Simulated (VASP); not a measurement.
# NaBeI3 (Pm-3m) in VASP: notebook

The runs below take NaBeI3 through single point, relaxation of cell and atoms, with LDA.

Program: VASP 6.6.1. These are calculated values, not measurements. Logs are shortened: lines on timing, memory, paths and dates and some standing lists are left out, and cuts for length are marked.

**1. The cell of the first run**

It takes space group Pm-3m (No. 221, cubic). The conventional cell has a = 5.141 Å, b = 5.141 Å, c = 5.141 Å, α = 90.00°, β = 90.00°, γ = 90.00°. Na (site symmetry m-3m) has 12 I at 3.64 Å and 8 Be at 4.45 Å within 4.8 Å. Be (site symmetry m-3m) has 6 I at 2.57 Å within 3.4 Å. Within 3.4 Å of I (site symmetry 4/mmm) lie 2 Be at 2.57 Å.

**2. Single point, LDA**

INCAR reads:

```
SYSTEM = NaBeI3
ALGO = Normal ; EDIFF = 1E-7
ENCUT = 520 ; GGA = CA
ISIF = 2 ; ISMEAR = 0
LASPH = .True. ; LCHARG = .False.
LREAL = .False. ; LWAVE = .False.
NBANDS = 23 ; NELM = 100
PREC = Accurate ; SIGMA = 0.1
```

KPOINTS reads:

```
k-points
0
Gamma
  4 4 4
  0 0 0
```

POSCAR reads:

```
NaBeI3
1.0
    5.1410000000      0.0000000000      0.0000000000
    0.0000000000      5.1410000000      0.0000000000
    0.0000000000      0.0000000000      5.1410000000
Na Be I
1 1 3
Direct
    0.0000000000      0.0000000000      0.0000000000
    0.5000000000      0.5000000000      0.5000000000
    0.5000000000      0.5000000000      0.0000000000
    0.5000000000      0.0000000000      0.5000000000
    0.0000000000      0.5000000000      0.5000000000
```

Potentials or basis: VASP PAW LDA potentials, release 64 (Na_pv, Be, I).

The run is started by

```bash
cat potpaw_LDA.64/Na_pv/POTCAR potpaw_LDA.64/Be/POTCAR potpaw_LDA.64/I/POTCAR > POTCAR
mpirun -np 1 vasp_std > vasp.out
```

OUTCAR:

```text
SYSTEM = NaBeI3
   EDIFF = 1E-7
   ENCUT = 520
   GGA = CA
   ISIF = 2
   ISMEAR = 0
   LASPH = .True.
   LREAL = .False.
   NELM = 100
   PREC = Accurate

 ion  position               nearest neighbor table
   1  0.000  0.000  0.000-
   2  0.500  0.500  0.500-   3 2.57   4 2.57   5 2.57   3 2.57   4 2.57   5 2.57
   3  0.500  0.500  0.000-   2 2.57   2 2.57
   4  0.500  0.000  0.500-   2 2.57   2 2.57
   5  0.000  0.500  0.500-   2 2.57   2 2.57

  LATTYP: Found a simple cubic cell.
 ALAT       =     5.1410000000

  Lattice vectors:

 A1 = (   5.1410000000,   0.0000000000,   0.0000000000)
 A2 = (   0.0000000000,   5.1410000000,   0.0000000000)
 A3 = (   0.0000000000,   0.0000000000,   5.1410000000)

Analysis of symmetry for initial positions (statically):
=====================================================================
 Subroutine PRICEL returns:
 Original cell was already a primitive cell.

 Routine SETGRP: Setting up the symmetry group for a
 simple cubic supercell.

 Subroutine GETGRP returns: Found 48 space group operations
 (whereof 48 operations were pure point group operations)
 out of a pool of 48 trial point group operations.

The static configuration has the point symmetry O_h .

Analysis of symmetry for dynamics (positions and initial velocities):
=====================================================================
 Subroutine PRICEL returns:
 Original cell was already a primitive cell.

 Routine SETGRP: Setting up the symmetry group for a
 simple cubic supercell.

 Subroutine GETGRP returns: Found 48 space group operations
 (whereof 48 operations were pure point group operations)
 out of a pool of 48 trial point group operations.

The dynamic configuration has the point symmetry O_h .

 Subroutine INISYM returns: Found 48 space group operations
 (whereof 48 operations are pure point group operations),
 and found     1 'primitive' translations

----------------------------------------------------------------------------------------

                                     Primitive cell

  volume of cell :     135.8760

  direct lattice vectors                    reciprocal lattice vectors
[... 74 lines left out ...]
   LSORBIT =      F    spin-orbit coupling
   LASPH  =      T    aspherical Exc in radial PAW
   ENCUT  =  520.0 eV  38.22 Ry    6.18 a.u.   9.56  9.56  9.56*2*pi/ulx,y,z
   NELM   =    100;   NELMIN=  2; NELMDL= -5     # of ELM steps
   EDIFF  = 0.1E-06   stopping-criterion for ELM
   LREAL  =      F    real-space projection
   EDIFFG = 0.1E-05   stopping-criterion for IOM
   NSW    =      0    number of steps for IOM
   IBRION =     -1    ionic relax: 0-MD 1-quasi-New 2-CG
   NFREE  =      0    steps in history (QN), initial steepest desc. (CG)
   ISIF   =      2    stress and relaxation
   ISYM   =      2    0-nonsym 1-usesym 2-fastsym
   POTIM  = 0.5000    time-step for ionic-motion
   TEBEG  =    0.0;   TEEND  =   0.0 temperature during run
   PSTRESS=    0.0 pullay stress
   NELECT =      30.0000    total number of electrons
   NUPDOWN=      -1.0000    fix difference up-down
   EMIN   =  10.00;   EMAX   =-10.00  energy-range for DOS
   EFERMI =   0.00;   METHOD = LEGACY
   ISMEAR =     0;   SIGMA  =   0.10  broadening in eV -4-tet -1-fermi 0-gaus
   EFERMI_NEDOS =   21; number of points for ismear=-14 and -15
   IALGO  =     38    algorithm
   IMIX   =      4    mixing-type and parameters
     AMIX     =   0.40;   BMIX     =  1.00
     AMIX_MAG =   1.60;   BMIX_MAG =  1.00
  volume/ion in A,a.u.               =      27.18       183.39
  Fermi-wavevector in a.u.,A,eV,Ry     =   0.989466  1.869820 13.320695  0.979043
  Thomas-Fermi vector in A             =   2.121067
   LORBIT       =      0    0 simple, 1 ext, 2 COOP (PROOUT), +10 PAW based schemes
   GGA     = CA    functional components
   LHFCALC =     F    Hartree Fock is set to
   AEXX    =    0.0000 exact exchange contribution
   IVDW    =     0    specifies the selected vdW correction
   LEPSILON=     F    determine dielectric tensor
   LRPA    =     F    only Hartree local field effects (RPA)
 non-spin polarized calculation
 Gauss-broadening in eV      SIGMA  =   0.10
  energy-cutoff  :      520.00
  volume of cell :      135.88
 maximum number of plane-waves:      3743
 NGX is ok and might be reduce to    40
   NGX = 19   NGY = 19   NGZ = 19

 number of electron      30.0000002 magnetization

 Free energy of the ion-electron system (eV)
  ---------------------------------------------------
  ext. energy  EPLUGINS =         0.00000000
  ---------------------------------------------------
  free energy    TOTEN  =       -13.84301984 eV

  energy without entropy =      -13.83824920  energy(sigma->0) =      -13.84063452

 E-fermi :   4.6970     XC(G=0):  -9.0739

 val. band max:        4.6213143613   @ k =   0.5000   0.5000   0.5000
 cond. band min:       4.8495494489   @ k =   0.2500   0.0000   0.0000
 fundamental gap:      0.2282350876
 Fermi energy:         4.6969709529

 k-point     1 :       0.0000    0.0000    0.0000
  band No.  band energies     occupation
      1     -19.8529      2.00000
      2     -19.8529      2.00000
      3     -19.8529      2.00000
      4      -9.4269      2.00000
      5      -7.3855      2.00000
      6      -7.3855      2.00000
[... 249 lines left out ...]
     22      11.8506      0.00000
     23      11.8506      0.00000

------------------------ aborting loop because EDIFF is reached ----------------------------------------

  FORCE on cell =-STRESS in cart. coord.  units (eV):
  Direction    XX          YY          ZZ          XY          YZ          ZX
  --------------------------------------------------------------------------------------
  -------------------------------------------------------------------------------------
  Total        3.0638504      3.0638504      3.0638504     -0.0000000     -0.0000000      0.0000000
  in kB       36.1272846     36.1272846     36.1272846     -0.0000000     -0.0000000      0.0000000
  external PRESSURE =      36.1272846 kB  Pullay stress =       0.0000000 kB

 VOLUME and BASIS-vectors are now :
 -----------------------------------------------------------------------------
  energy-cutoff  :      520.00
  volume of cell :      135.88
      direct lattice vectors                 reciprocal lattice vectors
     5.141000000  0.000000000  0.000000000     0.194514686  0.000000000  0.000000000
     0.000000000  5.141000000  0.000000000     0.000000000  0.194514686  0.000000000
     0.000000000  0.000000000  5.141000000     0.000000000  0.000000000  0.194514686

 POSITION                                       TOTAL-FORCE (eV/Angst)
 -----------------------------------------------------------------------------------
      0.00000      0.00000      0.00000         0.000000      0.000000      0.000000
      2.57050      2.57050      2.57050         0.000000      0.000000      0.000000
      2.57050      2.57050      0.00000         0.000000      0.000000      0.000000
      2.57050      0.00000      2.57050         0.000000      0.000000      0.000000
      0.00000      2.57050      2.57050         0.000000      0.000000      0.000000
 -----------------------------------------------------------------------------------
    total drift:                                0.000000     -0.000000     -0.000000

  FREE ENERGIE OF THE ION-ELECTRON SYSTEM (eV)
  ---------------------------------------------------
  free  energy   TOTEN  =       -13.8430198374 eV

  energy  without entropy=      -13.8382492040  energy(sigma->0) =      -13.84063452
```

stdout:

```text
POSCAR found type information on POSCAR NaBeI
 POSCAR found :  3 types and       5 ions
 scaLAPACK will be used
 LDA part: xc-table for (Slater(with rela. corr.)+CA(PZ))
 , standard interpolation
 POSCAR, INCAR and KPOINTS ok, starting setup
 FFT: planning ... GRIDC
 FFT: planning ... GRID_SOFT
 FFT: planning ... GRID
 WAVECAR not read
 entering main loop
```

It took 39 s on 1 thread of Intel Xeon Platinum 8488C (Sapphire Rapids), shared host; peak memory 0.2 GiB.

Results:

```yaml
Free_energy: -13.8430 eV
Pressure: 3.6 GPa
Band_gap_on_the_k_mesh: zero (band 15 reaches 4.62 eV, above the bottom of band 16 at 3.95 eV)
```

Caveat: spin-orbit coupling is left out, which moves the levels of the heavy elements.

**3. Single point, LDA**

This run uses another cell than the first one, of 29.79 Å³/atom, 1.096 times its volume.

INCAR reads:

```
SYSTEM = NaBeI3
ALGO = Normal ; EDIFF = 1E-6
ENCUT = 520 ; ISIF = 2
ISMEAR = 0 ; LASPH = .True.
LCHARG = .False. ; LREAL = .False.
LWAVE = .False. ; NBANDS = 23
NELM = 80 ; PREC = Accurate
SIGMA = 0.1
```

KPOINTS reads:

```
k-points
0
Gamma
  6 6 6
  0 0 0
```

Edit POSCAR of step 2 so:

```diff
@@ -2,5 +2,5 @@
 1.0
-    5.1410000000      0.0000000000      0.0000000000
-    0.0000000000      5.1410000000      0.0000000000
-    0.0000000000      0.0000000000      5.1410000000
+    5.3010098051      0.0000000000      0.0000000000
+    0.0000000000      5.3010098051      0.0000000000
+    0.0000000000      0.0000000000      5.3010098051
 Na Be I
```

Potentials or basis: VASP PAW LDA potentials, release 64 (Na_pv, Be, I).

The run is started by

```bash
cat potpaw_LDA.64/Na_pv/POTCAR potpaw_LDA.64/Be/POTCAR potpaw_LDA.64/I/POTCAR > POTCAR
mpirun -np 1 vasp_std > vasp.out
```

It took 63 s on 1 thread of Intel Xeon Platinum 8488C (Sapphire Rapids), shared host; peak memory 0.23 GiB.

It converged, with:

| Property | Result |
| --- | --- |
| Free energy | -13.9802 eV |
| Pressure | 0.0 GPa |
| Band gap on the k mesh | zero (band 15 reaches 3.57 eV, above the bottom of band 16 at 3.09 eV) |

Levels at points of the mesh, in eV from the Fermi level:
```
           k point  band 13  band 14  band 15  band 16  band 17  band 18
(0.00, 0.00, 0.00)    -0.96    -0.96    -0.96    -0.51     2.23     4.84
(0.50, 0.00, 0.00)    -1.85    -1.09    -1.09     2.47     2.57     4.34
(0.50, 0.50, 0.00)    -2.12    -1.02    -0.06     2.88     2.88     3.77
(0.50, 0.50, 0.50)    -0.03    -0.03    -0.03     1.73     2.58     2.58
```

Caveat: spin-orbit coupling is left out, which moves the levels of the heavy elements.

**4. Relaxation of cell and atoms, LDA**

This run uses another cell than the first one, of 29.79 Å³/atom, 1.096 times its volume.

INCAR reads:

```
ALGO = Normal
EDIFF = 1E-6
EDIFFG = -0.003
ENCUT = 600
GGA = CA
IBRION = 2
ISIF = 3
ISMEAR = 0
LASPH = True
LCHARG = False
LREAL = False
LWAVE = False
NELM = 100
NSW = 100
PREC = Accurate
SIGMA = 0.1
```

KPOINTS reads:

```
k-points
0
Gamma
  6 6 6
```

POSCAR is that of step 3.

The run is started by

```bash
cat potpaw_LDA.64/Na_pv/POTCAR potpaw_LDA.64/Be/POTCAR potpaw_LDA.64/I/POTCAR > POTCAR
mpirun -np 1 vasp_std > vasp.out
```

Run time: 1.7 min. Hardware: 1 thread of Intel Xeon Platinum 8488C (Sapphire Rapids), shared host; peak memory 0.25 GiB.

It converged, with:

```
Free energy                            : -13.9803 eV
Relaxed volume                         : 29.82 Å³/atom
Relaxed cell                           : a = 5.303 Å, b = 5.303 Å, c = 5.303 Å, α = 90.00°, β = 90.00°, γ = 90.00°
Space group after relaxing (to 0.05 Å) : Pm-3m (No. 221)
Energy gained by relaxing              : 0.0 meV/atom
Ionic steps                            : 2
Pressure after relaxing                : 0.0 GPa
Band gap on the k mesh                 : zero (band 15 reaches 3.56 eV, above the bottom of band 16 at 3.08 eV)
```

Final structure:
```xyz
5
Lattice="5.3027 0.0000 0.0000 0.0000 5.3027 0.0000 0.0000 0.0000 5.3027" Properties=species:S:1:pos:R:3 pbc="T T T"
Na    0.0000    0.0000    0.0000
Be    2.6513    2.6513    2.6513
I     2.6513    2.6513    0.0000
I     2.6513    0.0000    2.6513
I     0.0000    2.6513    2.6513
```

Levels at points of the mesh, in eV from the Fermi level:
| k point | band 13 | band 14 | band 15 | band 16 | band 17 | band 18 |
| --- | --- | --- | --- | --- | --- | --- |
| (0.00, 0.00, 0.00) | -0.96 | -0.96 | -0.96 | -0.51 | 2.23 | 4.85 |
| (0.50, 0.00, 0.00) | -1.85 | -1.09 | -1.09 | 2.47 | 2.57 | 4.34 |
| (0.50, 0.50, 0.00) | -2.12 | -1.02 | -0.06 | 2.88 | 2.88 | 3.77 |
| (0.50, 0.50, 0.50) | -0.03 | -0.03 | -0.03 | 1.74 | 2.58 | 2.58 |

Caveat: spin-orbit coupling is left out, which moves the levels of the heavy elements.

**5. Overview**

| task | cell | k mesh | cutoff (eV) | gap on the mesh (eV) | pressure (GPa) |
| --- | --- | --- | --- | --- | --- |
| single point | a = 5.141 Å, 5 atoms | 4 × 4 × 4 | 520 | none | 3.6 |
| single point | a = 5.301 Å, 5 atoms | 6 × 6 × 6 | 520 | none | 0.0 |
| relaxation of cell and atoms | relaxed from a = 5.301 Å, 5 atoms | 6 × 6 × 6 | 600 | none | 0.0 |

Alike in all rows: level LDA; potentials or basis VASP PAW LDA potentials, release 64 (Na_pv, Be, I); no spin polarisation; smearing gaussian 0.1 eV.

Caveats: spin-orbit coupling is left out, which moves the levels of the heavy elements.

Total energies depend on the potentials used, so only differences within one code and one set of settings carry meaning.
